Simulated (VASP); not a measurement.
Cost and result of VASP (PAW) for the lattice constant a of ferromagnetic CoPt (L1_0), in the two-atom primitive tetragonal cell (not the four-atom face-centred one, whose a is √2 times longer). Static lattice. The cost counts the five points of the equation of state, each on the mesh and cut-off of its row, so the ratios hold those differences too. With PBE it took about 10 core-minutes. The timings are rough (shared machines, no repeats); factors under 2 mean little.

```csv
level,k-mesh,cut-off (eV),lattice constant a (Å),cost over PBE
PBE,13×13×10,520,2.689,reference
PBEsol,14×14×10,520,(withheld),(withheld)
r2SCAN,14×14×10,520,(withheld),(withheld)
```

Q: Fill in the missing entries.

A: 
- PBEsol, lattice constant a (Å): 2.657
- PBEsol, cost over PBE: within a factor of 2
- r2SCAN, lattice constant a (Å): 2.676
- r2SCAN, cost over PBE: about 5 times

Left out are levels that failed, ran on another kind of processor or have no fit band path; at most nine are shown.

The compound is CoPt in the L1_0 structure.
